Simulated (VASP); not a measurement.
Computed with LDA (Ceperley-Alder, Perdew-Zunger), VASP's LDA PAW potentials (set 64) (plane waves; VASP).

VASP input:

**INCAR**
```
# general
SYSTEM  = Ir
PREC    = Accurate
ENCUT   = 400
LREAL   = .FALSE.
LASPH   = .TRUE.   # aspherical one-centre terms

# electronic loop
EDIFF   = 1E-8
NELM    = 100
ALGO    = Normal   # blocked Davidson
LMAXMIX = 6

# smearing
ISMEAR  = 1   # Methfessel-Paxton
SIGMA   = 0.1

# ions
IBRION  = 1
NSW     = 30
ISIF    = 2   # forces and stress, cell fixed
EDIFFG  = -0.001

# output
LWAVE   = .FALSE.
LCHARG  = .FALSE.
```

POSCAR:
```
Ir
1.0
  0.0000000000   1.9345725838   1.9345725838
  1.9345725838   0.0000000000   1.9345725838
  1.9345725838   1.9345725838   0.0000000000
Ir
1
Cart
  1.9345725838   1.9345725838   0.0000000000
```

KPOINTS:
```
Regular mesh
0
gamma
  15 15 15
```

POTCAR, in this order: Ir (LDA.64 set). Program: vasp_std.

Output

### OUTCAR
```
 ion  position               nearest neighbor table
   1  0.000  0.000  0.000-
  LATTYP: Found a face centered cubic cell.
 ALAT       =     3.8691451676
 Subroutine PRICEL returns:
 Original cell was already a primitive cell.
 Subroutine GETGRP returns: Found 48 space group operations
The static configuration has the point symmetry O_h .
The dynamic configuration has the point symmetry O_h .
 Subroutine INISYM returns: Found 48 space group operations
 Subroutine IBZKPT returns following result:
 Found    120 irreducible k-points:

 Following reciprocal coordinates:
            Coordinates               Weight
  0.000000  0.000000  0.000000      1.000000
  0.066667  0.000000  0.000000      8.000000
  0.133333  0.000000  0.000000      8.000000
  0.200000  0.000000  0.000000      8.000000
  0.266667  0.000000  0.000000      8.000000
  0.333333  0.000000  0.000000      8.000000
  0.400000  0.000000  0.000000      8.000000
  0.466667  0.000000  0.000000      8.000000
  0.066667  0.066667  0.000000      6.000000
  0.133333  0.066667  0.000000     24.000000
  0.200000  0.066667  0.000000     24.000000
  0.266667  0.066667  0.000000     24.000000
  0.333333  0.066667  0.000000     24.000000
  0.400000  0.066667  0.000000     24.000000
  0.466667  0.066667  0.000000     24.000000
 -0.466667  0.066667  0.000000     24.000000
 -0.400000  0.066667  0.000000     24.000000
 -0.333333  0.066667  0.000000     24.000000
 -0.266667  0.066667  0.000000     24.000000
 -0.200000  0.066667  0.000000     24.000000
 -0.133333  0.066667  0.000000     24.000000
 -0.066667  0.066667  0.000000     12.000000
  0.133333  0.133333  0.000000      6.000000
  0.200000  0.133333  0.000000     24.000000
  0.266667  0.133333  0.000000     24.000000
...
```

### OSZICAR
```
       N       E                     dE             d eps       ncg     rms          rms(c)
DAV:   1     0.331185083353E+02    0.33119E+02   -0.38623E+03  2056   0.822E+02
DAV:   2    -0.103922251896E+02   -0.43511E+02   -0.41508E+02  1928   0.186E+02
DAV:   3    -0.109356273583E+02   -0.54340E+00   -0.54209E+00  2824   0.278E+01
DAV:   4    -0.109388142309E+02   -0.31869E-02   -0.31850E-02  2512   0.154E+00
DAV:   5    -0.109388288978E+02   -0.14667E-04   -0.14667E-04  2840   0.659E-02    0.147E+01
DAV:   6    -0.104006752097E+02    0.53815E+00   -0.12194E+00  2264   0.151E+01    0.567E+00
DAV:   7    -0.103120286442E+02    0.88647E-01   -0.30781E-01  2560   0.699E+00    0.153E+00
DAV:   8    -0.103064285189E+02    0.56001E-02   -0.15939E-03  2112   0.615E-01    0.720E-01
DAV:   9    -0.103045698162E+02    0.18587E-02   -0.11365E-03  2448   0.589E-01    0.294E-02
DAV:  10    -0.103045657580E+02    0.40582E-05   -0.63961E-06  2704   0.318E-02    0.658E-03
DAV:  11    -0.103045658440E+02   -0.85997E-07   -0.37142E-07  2648   0.504E-03    0.776E-04
DAV:  12    -0.103045658425E+02    0.14203E-08   -0.52004E-09  2032   0.804E-04
   1 F= -.10304566E+02 E0= -.10304467E+02  d E =-.103046E+02
```

### OUTCAR
```
------------------------ aborting loop because EDIFF is reached ----------------------------------------
  FORCE on cell =-STRESS in cart. coord.  units (eV):
  Direction    XX          YY          ZZ          XY          YZ          ZX
  --------------------------------------------------------------------------------------
  Total       -1.3000229     -1.3000229     -1.3000229      0.0000000     -0.0000000      0.0000000
  in kB     -143.8389470   -143.8389470   -143.8389470      0.0000000     -0.0000000      0.0000000
  external PRESSURE =    -143.8389470 kB  Pullay stress =       0.0000000 kB
  volume of cell :       14.48
      direct lattice vectors                 reciprocal lattice vectors
     0.000000000  1.934572584  1.934572584    -0.258455022  0.258455022  0.258455022
     1.934572584  0.000000000  1.934572584     0.258455022 -0.258455022  0.258455022
     1.934572584  1.934572584  0.000000000     0.258455022  0.258455022 -0.258455022
 POSITION                                       TOTAL-FORCE (eV/Angst)
 -----------------------------------------------------------------------------------
      0.00000      0.00000      0.00000         0.000000      0.000000      0.000000
 -----------------------------------------------------------------------------------
    total drift:                                0.000000      0.000000      0.000000
  FREE ENERGIE OF THE ION-ELECTRON SYSTEM (eV)
  ---------------------------------------------------
  free  energy   TOTEN  =       -10.3045658425 eV

  energy  without entropy=      -10.3042693350  energy(sigma->0) =      -10.30446701

 reached required accuracy - stopping structural energy minimisation
```
(Selected blocks of OUTCAR.)

File OUTCAR:
```
 val. band max:        9.9443643155   @ k =  -0.3333   0.2667   0.0667

 cond. band min:       9.9708556575   @ k =  -0.3333   0.2000   0.0667


 Fermi energy:         9.9640002426

 k-point     1 :       0.0000    0.0000    0.0000
  band No.  band energies     occupation
      1      -0.9534      2.00000
      2       6.1210      2.00000
      3       6.1210      2.00000
      4       6.1210      2.00000
      5       8.7494      2.00000
      6       8.7494      2.00000
      7      24.2952      0.00000
      8      29.6941      0.00000

 k-point     2 :       0.0667    0.0000    0.0000
  band No.  band energies     occupation
      1      -0.7606      2.00000
      2       6.0212      2.00000
      3       6.2038      2.00000
      4       6.2038      2.00000
      5       8.6973      2.00000
      6       8.6973      2.00000
      7      24.6243      0.00000
      8      28.7077      0.00000

 k-point     3 :       0.1333    0.0000    0.0000
  band No.  band energies     occupation
      1      -0.2108      2.00000
      2       5.7842      2.00000
      3       6.4052      2.00000
      4       6.4052      2.00000
      5       8.6048      2.00000
      6       8.6048      2.00000
      7      25.4829      0.00000
      8      26.9196      0.00000

 k-point     4 :       0.2000    0.0000    0.0000
  band No.  band energies     occupation
      1       0.5890      2.00000
      2       5.5879      2.00000
      3       6.5688      2.00000
      4       6.5688      2.00000
      5       8.6623      2.00000
      6       8.6623      2.00000
      7      25.0120      0.00000
      8      26.4658      0.00000

 k-point     5 :       0.2667    0.0000    0.0000
  band No.  band energies     occupation
      1       1.3960      2.00000
      2       5.7284      2.00000
      3       6.5314      2.00000
      4       6.5314      2.00000
      5       9.0499      2.00000
      6       9.0499      2.00000
      7      23.1136      0.00000
...
```

Unless said otherwise, spin-orbit coupling is left out, though it shifts the bands of the heavy elements here.

The compound is Ir in the fcc structure. This cell is one point of a volume scan, at 1.04 of the reference volume. The start is the result of an earlier pass.
